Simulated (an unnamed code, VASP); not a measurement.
# Cross-check of Al3GaN4 (ordered alloy, x = 0.25, built in the cubic cell of 8 atoms (invented)) between VASP and the unnamed code, part 2 of 3

One calculation is typed for both programs; each brings its own data sets. How far apart do they land? The cell is generated by rule, not measured, and may not be a known phase. The cell is taken from a series of runs on this material, whose earlier steps may have relaxed, scaled, displaced or heated it; both programs get it as it stands.

VASP 6.6.1 and the unnamed code.

So far: Starting point; the unnamed code: relaxation of cell and atoms, r2SCAN, pair 1.

## Step 3: VASP: relaxation of cell and atoms, r2SCAN, pair 1

Level of this step: r2SCAN; plane waves and PAW (Ga_d, Al, N); invented cell (VASP).

The same cell, functional and mesh now go to VASP, with its own data sets.

Lines of VASP's logs that name or quote its potential files are left out.

Input file INCAR:

```
SYSTEM = Al3GaN4
PREC = Accurate
ENCUT = 660
EDIFF = 1E-07
NELM = 120
ISMEAR = 0
SIGMA = 0.01
LREAL = .FALSE.
ALGO = Normal
METAGGA = R2SCAN
LASPH = .TRUE.
NBANDS = 29
LORBIT = 11
LWAVE = .FALSE.
LCHARG = .FALSE.
ISIF = 3
IBRION = 2
NSW = 80
EDIFFG = -0.005
GGA_COMPAT = .FALSE.
NELMIN = 4
EFERMI = MIDGAP
LMIXTAU = .TRUE.
KPAR = 2
```

Input file POSCAR:

```
Al3GaN4
1.0
    4.4010630000      0.0000000000      0.0000000000
    0.0000000000      4.4010630000      0.0000000000
    0.0000000000      0.0000000000      4.4010630000
Ga Al N
1 3 4
Direct
    0.0000000000      0.0000000000      0.0000000000
    0.0000000000      0.4999998864      0.4999998864
    0.4999998864      0.0000000000      0.4999998864
    0.4999998864      0.4999998864      0.0000000000
    0.2555512157      0.2555512157      0.2555512157
    0.2555512157      0.7444487843      0.7444487843
    0.7444487843      0.2555512157      0.7444487843
    0.7444487843      0.7444487843      0.2555512157
```

Input file KPOINTS:

```
Automatic mesh
0
Gamma
4 4 4
0 0 0
```

The projector-augmented-wave data sets are Ga_d, Al and N (PBE family, release 64).

Command:

```
mpirun -np 2 vasp_std
```

Numbers of over 12 decimals in the logs are rounded to 6 here.

What it wrote:

```text
[banner, memory and clock lines left out]
running    2 mpi-ranks, on    1 nodes
 distrk:  each k-point on    1 cores,    2 groups
 distr:  one band on    1 cores,    1 groups

 POSCAR found type information on POSCAR GaAlN
 POSCAR found :  3 types and       8 ions
|                                                                             |
|               ----> ADVICE to this user running VASP <----                  |
|                                                                             |
|     You enforced a specific xc type in the INCAR file but a different       |
|     [... a line on the potential file left out ...]
|     I HOPE YOU KNOW WHAT YOU ARE DOING!                                     |
|                                                                             |

 LDA part: xc-table for (None), standard interpolation
 POSCAR, INCAR and KPOINTS ok, starting setup
 FFT: planning ... GRIDC
 FFT: planning ... GRID_SOFT
 FFT: planning ... GRID
 WAVECAR not read
 entering main loop
       N       E                     dE             d eps       ncg     rms          rms(c)
DAV:   1     0.369075205719E+03    0.36908E+03   -0.23129E+04   626   0.219E+03
DAV:   2    -0.381893229160E+02   -0.40726E+03   -0.38309E+03   670   0.581E+02
DAV:   3    -0.948752078349E+02   -0.56686E+02   -0.55820E+02   654   0.170E+02
DAV:   4    -0.974365520133E+02   -0.25613E+01   -0.25487E+01   771   0.393E+01
DAV:   5    -0.974958705059E+02   -0.59318E-01   -0.59223E-01   723   0.588E+00    0.171E+01
DAV:   6    -0.799998807282E+02    0.17496E+02   -0.27789E+01   889   0.554E+01    0.698E+00
DAV:   7    -0.785679712586E+02    0.14319E+01   -0.28723E+00   638   0.134E+01    0.404E+00
DAV:   8    -0.826805319045E+02   -0.41126E+01   -0.29831E+00   726   0.142E+01    0.302E+00
DAV:   9    -0.788580396771E+02    0.38225E+01   -0.19249E+00   615   0.108E+01    0.520E-01
DAV:  10    -0.794268714554E+02   -0.56883E+00   -0.30315E-01   639   0.500E+00    0.395E-01
DAV:  11    -0.793608742403E+02    0.65997E-01   -0.52895E-02   628   0.216E+00    0.388E-01
DAV:  12    -0.794044020614E+02   -0.43528E-01   -0.10311E-02   718   0.112E+00    0.248E-01
DAV:  13    -0.794307996372E+02   -0.26398E-01   -0.68613E-03   615   0.788E-01    0.137E-01
DAV:  14    -0.794323886045E+02   -0.15890E-02   -0.14585E-03   712   0.379E-01    0.464E-02
DAV:  15    -0.794323520787E+02    0.36526E-04   -0.59005E-04   689   0.302E-01    0.239E-02
DAV:  16    -0.794325799518E+02   -0.22787E-03   -0.85591E-05   732   0.866E-02    0.275E-02
DAV:  17    -0.794326191184E+02   -0.39167E-04   -0.20429E-05   914   0.655E-02    0.194E-02
DAV:  18    -0.794327050891E+02   -0.85971E-04   -0.29004E-05   714   0.572E-02    0.772E-03
DAV:  19    -0.794327127636E+02   -0.76745E-05   -0.84944E-06   696   0.222E-02    0.324E-03
DAV:  20    -0.794327162278E+02   -0.34642E-05   -0.11920E-06   682   0.106E-02    0.839E-04
DAV:  21    -0.794327160656E+02    0.16222E-06   -0.10093E-07   468   0.385E-03    0.724E-04
DAV:  22    -0.794327161974E+02   -0.13177E-06   -0.66612E-08   379   0.303E-03    0.344E-04
DAV:  23    -0.794327162925E+02   -0.95176E-07   -0.56495E-08   445   0.238E-03
   1 F= -.79432716E+02 E0= -.79432716E+02  d E =-.794327E+02
 curvature:   0.00 expect dE= 0.000E+00 dE for cont linesearch  0.000E+00
 trial: gam= 0.00000 g(F)=  0.106E-02 g(S)=  0.139E-05 ort = 0.000E+00 (trialstep = 0.100E+01)
 search vector abs. value=  0.106E-02
 bond charge predicted
       N       E                     dE             d eps       ncg     rms          rms(c)
DAV:   1    -0.794329785102E+02   -0.26231E-03   -0.21194E-01   580   0.269E+00    0.573E-02
DAV:   2    -0.794331409828E+02   -0.16247E-03   -0.41405E-03   776   0.493E-01    0.477E-02
DAV:   3    -0.794330349093E+02    0.10607E-03   -0.25900E-04   736   0.186E-01    0.244E-02
DAV:   4    -0.794330173114E+02    0.17598E-04   -0.13591E-04   623   0.114E-01    0.820E-03
DAV:   5    -0.794330542815E+02   -0.36970E-04   -0.92830E-05   630   0.992E-02    0.399E-03
DAV:   6    -0.794330724185E+02   -0.18137E-04   -0.11453E-05   699   0.345E-02    0.241E-03
DAV:   7    -0.794330726435E+02   -0.22494E-06   -0.54843E-07   709   0.604E-03    0.179E-03
DAV:   8    -0.794330723328E+02    0.31065E-06   -0.16900E-07   478   0.454E-03    0.532E-04
DAV:   9    -0.794330720908E+02    0.24196E-06   -0.74728E-08   364   0.291E-03    0.191E-04
DAV:  10    -0.794330721132E+02   -0.22309E-07   -0.26776E-08   335   0.150E-03
   2 F= -.79433072E+02 E0= -.79433072E+02  d E =-.355821E-03
 trial-energy change:   -0.000356  1 .order   -0.000396   -0.001064    0.000273
 step:   0.7637(harm=  0.7960)  dis= 0.00158  next Energy=   -79.433105 (dE=-0.389E-03)
 bond charge predicted
       N       E                     dE             d eps       ncg     rms          rms(c)
DAV:   1    -0.794330919338E+02   -0.19843E-04   -0.11839E-02   580   0.635E-01    0.133E-02
DAV:   2    -0.794331051713E+02   -0.13238E-04   -0.22860E-04   776   0.116E-01    0.111E-02
DAV:   3    -0.794331026852E+02    0.24861E-05   -0.15184E-05   741   0.445E-02    0.558E-03
DAV:   4    -0.794331030486E+02   -0.36343E-06   -0.80154E-06   623   0.285E-02    0.201E-03
DAV:   5    -0.794331077475E+02   -0.46989E-05   -0.54792E-06   620   0.242E-02    0.965E-04
DAV:   6    -0.794331085882E+02   -0.84064E-06   -0.64282E-07   701   0.808E-03    0.600E-04
DAV:   7    -0.794331086077E+02   -0.19476E-07   -0.26604E-08   378   0.145E-03
   3 F= -.79433109E+02 E0= -.79433109E+02  d E =-.392315E-03
 curvature:  -0.39 expect dE=-0.105E-05 dE for cont linesearch -0.744E-06
 trial: gam=-0.03991 g(F)=  0.201E-05 g(S)=  0.700E-06 ort = 0.452E-04 (trialstep = 0.953E+00)
 search vector abs. value=  0.795E-06
 reached required accuracy - stopping structural energy minimisation
```

Hardware: 2 MPI ranks of AMD EPYC 9R45 (Zen 5), shared host.

Parts of OUTCAR (step 3):

```text
ion  position               nearest neighbor table
   1  0.000  0.000  0.000-   5 1.95   6 1.95   7 1.95   8 1.95   3 3.11   4 3.11   2 3.11   2 3.11
                             3 3.11   2 3.11   4 3.11   3 3.11   4 3.11   2 3.11   3 3.11   4 3.11
   2  0.000  0.500  0.500-   5 1.89   7 1.89   8 1.89   6 1.89   3 3.11   4 3.11   1 3.11   4 3.11
                             1 3.11   3 3.11   1 3.11   3 3.11   4 3.11   4 3.11   1 3.11   3 3.11
   3  0.500  0.000  0.500-   5 1.89   6 1.89   8 1.89   7 1.89   2 3.11   4 3.11   1 3.11   4 3.11
                             1 3.11   2 3.11   1 3.11   2 3.11   4 3.11   4 3.11   2 3.11   1 3.11
   4  0.500  0.500  0.000-   5 1.89   6 1.89   7 1.89   8 1.89   2 3.11   3 3.11   1 3.11   3 3.11
                             1 3.11   2 3.11   1 3.11   2 3.11   3 3.11   1 3.11   2 3.11   3 3.11
   5  0.256  0.256  0.256-   2 1.89   3 1.89   4 1.89   1 1.95
   6  0.256  0.744  0.744-   3 1.89   4 1.89   2 1.89   1 1.95
   7  0.744  0.256  0.744-   2 1.89   4 1.89   3 1.89   1 1.95
   8  0.744  0.744  0.256-   2 1.89   3 1.89   4 1.89   1 1.95

  LATTYP: Found a simple cubic cell.
 ALAT       =     4.4010630000

 Subroutine GETGRP returns: Found 24 space group operations
 (whereof 24 operations were pure point group operations)

The static configuration has the point symmetry T_d .

 Found     10 irreducible k-points:

   k-points           NKPTS =     10   k-points in BZ     NKDIM =     10   number of bands    NBANDS=     29

   dimension x,y,z NGX =    40 NGY =   40 NGZ =   40
   dimension x,y,z NGXF=    80 NGYF=   80 NGZF=   80

   ENCUT  =  660.0 eV  48.51 Ry    6.96 a.u.   9.22  9.22  9.22*2*pi/ulx,y,z

   NELECT =      42.0000    total number of electrons

 k-points in reciprocal lattice and weights: Automatic mesh
   0.00000000  0.00000000  0.00000000       0.016
   0.25000000  0.00000000  0.00000000       0.094
   0.50000000  0.00000000  0.00000000       0.047
   0.25000000  0.25000000  0.00000000       0.188
   0.50000000  0.25000000  0.00000000       0.188
   0.50000000  0.50000000  0.00000000       0.047
   0.25000000  0.25000000  0.25000000       0.125
   0.50000000  0.25000000  0.25000000       0.188
   0.50000000  0.50000000  0.25000000       0.094
   0.50000000  0.50000000  0.50000000       0.016

 average (electrostatic) potential at core
       1 -67.2551       2 -74.8936       3 -74.8936       4 -74.8936       5 -63.3227
       6 -63.3227       7 -63.3227       8 -63.3227

 E-fermi :   7.4910

 k-point     1 :       0.0000    0.0000    0.0000
  band No.  band energies     occupation
    ...
     17       3.4611      2.00000
     18       3.4611      2.00000
     19       5.4877      2.00000
     20       5.4877      2.00000
     21       5.4877      2.00000
     22       9.4944      0.00000
     23       9.4944      0.00000
     24       9.4944      0.00000
     25       9.5909      0.00000
     26      13.2528      0.00000
    ...

 k-point     2 :       0.2500    0.0000    0.0000
  band No.  band energies     occupation
    ...
     17       3.7065      2.00000
     18       3.7065      2.00000
     19       4.3434      2.00000
     20       5.1604      2.00000
     21       5.1604      2.00000
     22      10.2740      0.00000
     23      10.7219      0.00000
     24      10.7219      0.00000
     25      10.8854      0.00000
     26      14.0461      0.00000
    ...

 k-point     3 :       0.5000    0.0000    0.0000
  band No.  band energies     occupation
    ...
     17       2.8438      2.00000
     18       4.2349      2.00000
     19       4.2349      2.00000
     20       4.5455      2.00000
     21       4.5455      2.00000
     22      11.7517      0.00000
     23      11.8016      0.00000
     24      12.2681      0.00000
     25      12.2681      0.00000
     26      14.7643      0.00000
    ...

  Total       -0.0062218     -0.0062218     -0.0062218      0.0000000      0.0000000     -0.0000000
  in kB       -0.1169231     -0.1169231     -0.1169231      0.0000000      0.0000000     -0.0000000
  external PRESSURE =      -0.1169231 kB  Pullay stress =       0.0000000 kB

  energy-cutoff  :      660.00
  volume of cell :       85.26
      direct lattice vectors                 reciprocal lattice vectors
     4.401240697  0.000000000 -0.000000000     0.227208660 -0.000000000  0.000000000
     0.000000000  4.401240697  0.000000000    -0.000000000  0.227208660 -0.000000000
    -0.000000000  0.000000000  4.401240697     0.000000000 -0.000000000  0.227208660

 POSITION                                       TOTAL-FORCE (eV/Angst)
 -----------------------------------------------------------------------------------
      0.00000      0.00000     -0.00000         0.000000      0.000000     -0.000000
     -0.00000      2.20062      2.20062        -0.000000     -0.000000     -0.000000
      2.20062      0.00000      2.20062        -0.000000     -0.000000     -0.000000
      2.20062      2.20062     -0.00000        -0.000000      0.000000     -0.000000
      1.12632      1.12632      1.12632         0.001861      0.001861      0.001861
      1.12632      3.27492      3.27492         0.001861     -0.001861     -0.001861
      3.27492      1.12632      3.27492        -0.001861      0.001861     -0.001861
      3.27492      3.27492      1.12632        -0.001861     -0.001861      0.001861
 -----------------------------------------------------------------------------------
    total drift:                               -0.000103     -0.000103     -0.000103

  FREE ENERGIE OF THE ION-ELECTRON SYSTEM (eV)
  ---------------------------------------------------
  free  energy   TOTEN  =       -79.4331086077 eV

  energy  without entropy=      -79.4331086077  energy(sigma->0) =      -79.43310861

 reached required accuracy - stopping structural energy minimisation

 total charge
# of ion       s       p       d       tot
------------------------------------------
    1        0.754   0.897  10.193  11.844
    2        0.370   0.452   0.000   0.821
    3        0.370   0.452   0.000   0.821
    4        0.370   0.452   0.000   0.821
    5        1.228   2.632   0.000   3.859
    6        1.228   2.632   0.000   3.859
    7        1.228   2.632   0.000   3.859
    8        1.228   2.632   0.000   3.859
--------------------------------------------------
tot          6.775  12.778  10.193  29.746

[... 3 further parts left out ...]
```

CONTCAR:

```
Al3GaN4
   1.00000000000000
     4.4012406972108806    0.0000000000000000   -0.0000000000000000
     0.0000000000000000    4.4012406972108806    0.0000000000000000
    -0.0000000000000000    0.0000000000000000    4.4012406972108806
  Ga              Al              N
     1     3     4
Direct
     0.0000000000000000    0.0000000000000000    0.0000000000000000
     0.0000000000000000    0.4999998863999977    0.4999998863999977
     0.4999998863999977    0.0000000000000000    0.4999998863999977
     0.4999998863999977    0.4999998863999977    0.0000000000000000
     0.2559099022239904    0.2559099022239904    0.2559099022239904
     0.2559099022239904    0.7440900977760097    0.7440900977760097
     0.7440900977760097    0.2559099022239904    0.7440900977760097
     0.7440900977760097    0.7440900977760097    0.2559099022239904
```

## Step 4: Side by side

Known differences besides the potentials themselves: VASP keeps PBE cores, the unnamed code makes them for the functional; fixed occupations in the unnamed code, narrow Gaussian smearing in VASP; the cutoff is 500 eV in the unnamed code and 660 eV in VASP; the unnamed code adds a Pulay correction to the stress that steers its cell, VASP none. Total energies have different zeros and are not compared.

The two programs side by side:

```
                                         quantity  unnamed  VASP  difference
                                      volume (Å³)   85.25  85.26     -0.01 %
edge a after relaxation, in the typed setting (Å)   4.401  4.401     +0.00 %
```

## Step 5: unnamed code: relaxation of cell and atoms, r2SCAN, pair 2

The relaxed volume is the usual yardstick between codes: in a stiff, nearly cubic crystal its relative difference is about their pressure difference at one cell divided by the bulk modulus.

The cell is taken from a series of runs on this material, whose earlier steps may have relaxed, scaled, displaced or heated it; both programs get it as it stands.

Input file input.yaml:

```yaml
crystal:
  lattice:
    - [4.3998308305, 0.0, 0.0]
    - [0.0, 4.3998308305, 0.0]
    - [0.0, 0.0, 4.3998308305]
  atoms:
    - { symbol: Ga, position: [0.0, 0.0, 0.0] }
    - { symbol: Al, position: [0.0, 0.5, 0.5] }
    - { symbol: Al, position: [0.5, 0.0, 0.5] }
    - { symbol: Al, position: [0.5, 0.5, 0.0] }
    - { symbol: "N", position: [0.255441628, 0.255441628, 0.255441628] }
    - { symbol: "N", position: [0.255441628, 0.744558372, 0.744558372] }
    - { symbol: "N", position: [0.744558372, 0.255441628, 0.744558372] }
    - { symbol: "N", position: [0.744558372, 0.744558372, 0.255441628] }
kpoints:
  mp_grid: { grid: [4, 4, 4] }
hamiltonian:
  xc: r2scan
  pseudopotentials: { kind: paw, paw: { folder: soft_1 } }
scf:
  occupations: { method: gaussian, width: 0.02 }
output:
  forces: true
  stress: true
  eigenvalues: true
relax:
  adjacent_minimum: "off"
  f_tol: 0.005
  max_steps: 80
  cell: { stress_tol: 0.05 }
```

Command:

```
dft run input.yaml --threads 4 --pin off --max-ram 9216MiB --backend cpu --events-out ev --progress --plain --runs-dir out
```

What it wrote:

```text
[...]
Crystal: 8 atoms, lattice volume = 85.174 Å³
Basis set: ecut = 500 eV, 2109 PW (Γ), exchange–correlation on 144×144×144 points (64 copies of the dense FFT grid, shifted against one another)
Bands: 29, of which v1, the nominal top of the filled ones, is band 21 counted from 1 (20 counted from 0)
Symmetry: 24 space group operations
[...]
- [4.401063, 0, 0]
    - [0, 4.401063, 0]
    - [0, 0, 4.401063]
  atoms:
    - { symbol: Ga, position: [0, 0, 0] }
    - { symbol: Al, position: [0, 0.5, 0.5] }
    - { symbol: Al, position: [0.5, 0, 0.5] }
    - { symbol: Al, position: [0.5, 0.5, 0] }
    - { symbol: N, position: [0.255551, 0.255551, 0.255551] }
    - { symbol: N, position: [0.255551, 0.744449, 0.744449] }
    - { symbol: N, position: [0.744449, 0.255551, 0.744449] }
    - { symbol: N, position: [0.744449, 0.744449, 0.255551] }
[key lines of the parts left out:]
SCF converged after 4 iterations
Free energy (F): -6961.689634 eV
Fermi energy:    9.394502 eV
P = ⅓ Tr σ = 0.0012 GPa (0.012 kbar)
```

Run time: 36 s. Hardware: 4 threads of AMD EPYC (Zen 3), shared host; peak memory 0.57 GiB.

## Step 6: VASP: relaxation of cell and atoms, r2SCAN, pair 2

The same cell, functional, mesh and smearing now go to VASP, with its own data sets.

Edit INCAR of step 3 so:

```diff
@@ -6,3 +6,3 @@
 ISMEAR = 0
-SIGMA = 0.01
+SIGMA = 0.02
 LREAL = .FALSE.
```

Input file POSCAR:

```
Al3GaN4
1.0
    4.3998310000      0.0000000000      0.0000000000
    0.0000000000      4.3998310000      0.0000000000
    0.0000000000      0.0000000000      4.3998310000
Ga Al N
1 3 4
Direct
    0.0000000000      0.0000000000      0.0000000000
    0.0000000000      0.4999998864      0.4999998864
    0.4999998864      0.0000000000      0.4999998864
    0.4999998864      0.4999998864      0.0000000000
    0.2554416295      0.2554416295      0.2554416295
    0.2554416295      0.7445583705      0.7445583705
    0.7445583705      0.2554416295      0.7445583705
    0.7445583705      0.7445583705      0.2554416295
```

KPOINTS is that of step 3.

Command:

```
mpirun -np 2 vasp_std
```

What it wrote:

```text
[banner, memory and clock lines left out]
running    2 mpi-ranks, on    1 nodes
[...]
[... a notice as in an earlier step ...]

 LDA part: xc-table for (None), standard interpolation
 POSCAR, INCAR and KPOINTS ok, starting setup
[...]
entering main loop
       N       E                     dE             d eps       ncg     rms          rms(c)
DAV:   1     0.369295010416E+03    0.36930E+03   -0.23139E+04   626   0.219E+03
DAV:   2    -0.382042704823E+02   -0.40750E+03   -0.38341E+03   670   0.581E+02
DAV:   3    -0.948798930265E+02   -0.56676E+02   -0.55829E+02   654   0.170E+02
DAV:   4    -0.974384655521E+02   -0.25586E+01   -0.25460E+01   771   0.393E+01
[...]
DAV:  21    -0.794323840433E+02    0.15773E-06   -0.98325E-08   478   0.389E-03    0.726E-04
DAV:  22    -0.794323841717E+02   -0.12842E-06   -0.64951E-08   387   0.301E-03    0.334E-04
DAV:  23    -0.794323842624E+02   -0.90667E-07   -0.55370E-08   450   0.233E-03
   1 F= -.79432384E+02 E0= -.79432384E+02  d E =-.794324E+02
[... from here on, the cycles between the ionic steps are left out ...]
   2 F= -.79433007E+02 E0= -.79433007E+02  d E =-.623152E-03
   3 F= -.79433100E+02 E0= -.79433100E+02  d E =-.715746E-03
   4 F= -.79433100E+02 E0= -.79433100E+02  d E =-.715507E-03
   5 F= -.79433090E+02 E0= -.79433090E+02  d E =0.962091E-05
   6 F= -.79433108E+02 E0= -.79433108E+02  d E =-.832777E-05
[...]
reached required accuracy - stopping structural energy minimisation
```

From OUTCAR (step 6):

```text
  Total       -0.0153886     -0.0153886     -0.0153886      0.0000000      0.0000000      0.0000000
  in kB       -0.2891624     -0.2891624     -0.2891624      0.0000000      0.0000000      0.0000000
  external PRESSURE =      -0.2891624 kB  Pullay stress =       0.0000000 kB

 POSITION                                       TOTAL-FORCE (eV/Angst)
 -----------------------------------------------------------------------------------
      0.00000      0.00000      0.00000        -0.000000     -0.000000      0.000000
      0.00000      2.20069      2.20069         0.000000     -0.000000     -0.000000
      2.20069     -0.00000      2.20069        -0.000000     -0.000000      0.000000
      2.20069      2.20069     -0.00000        -0.000000     -0.000000     -0.000000
      1.12639      1.12639      1.12639         0.000870      0.000870      0.000870
      1.12639      3.27499      3.27499         0.000870     -0.000870     -0.000870
      3.27499      1.12639      3.27499        -0.000870      0.000870     -0.000870
      3.27499      3.27499      1.12639        -0.000870     -0.000870      0.000870
 -----------------------------------------------------------------------------------
    total drift:                               -0.000103     -0.000103     -0.000103

  FREE ENERGIE OF THE ION-ELECTRON SYSTEM (eV)
  ---------------------------------------------------
  free  energy   TOTEN  =       -79.4331080972 eV

  energy  without entropy=      -79.4331080972  energy(sigma->0) =      -79.43310810

[... 2 parts as in an earlier step ...]

[... 2 further parts left out ...]
[key lines of the parts left out:]
E-fermi :   7.4900
```

## Step 7: Side by side

Both answers:

```
                                         quantity  unnamed  VASP  difference
                                      volume (Å³)   85.25  85.26     -0.02 %
edge a after relaxation, in the typed setting (Å)   4.401  4.401     -0.01 %
```

[end of part 2 of 3]

[Lines on the potential files, build, host, timing and source positions are cut from VASP's logs without a mark.]

[Logs are printed without paths, hosts, clocks, repeated set-up lines and the standing remarks that a program may print on its own settings, such as how far it seeks lower states.]

[Hosts, paths, dates, database ids (printed as entryN), source tags and the programs' standing remarks are cut or masked in the printed files.]

[VASP runs that did not converge can be left out without a line of their own.]
